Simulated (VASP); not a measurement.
Given:

```xyz
4
Lattice="3.9245 0.0000 0.0000 0.0000 3.9245 0.0000 0.0000 0.0000 3.9245" Properties=species:S:1:pos:R:3 pbc="T T T"
Ti     0.0054     0.0322     0.0340
Pt     1.9606     1.9148    -0.0453
Pt    -0.0510     1.9633     2.0191
Pt     2.0094     0.0143     1.9168
```

Computed with PBE GGA, VASP's PBE PAW potentials (set 64) (plane waves; VASP). Run with 300 eV cut-off, 7×7×7 Γ-centred mesh, first-order Methfessel-Paxton smearing of 0.14 eV, potentials Ti_sv Pt.

At this cut-off the stress carries a Pulay error, which pulls relaxed volumes low.

Q: Give the force on each atom (eV/Å).

A: 
| atom | Fx | Fy | Fz |
|---|---|---|---|
| Ti1 | 0.020 | -0.214 | -0.171 |
| Pt2 | -0.361 | 0.535 | 0.770 |
| Pt3 | 1.055 | 0.170 | -0.709 |
| Pt4 | -0.714 | -0.490 | 0.111 |

Q: Give the stress tensor in GPa (positive for a compressed cell).

A: 
```
 5.27   0.16  -0.66
 0.16   4.37  -0.09
-0.66  -0.09   4.89
```
The pressure is its mean diagonal, 4.85 GPa.

The structure comes from a computed database's TiPt3 entry; how it stands against other phases isn't given here. The cell was not relaxed at this level, atoms are displaced from their ideal sites.
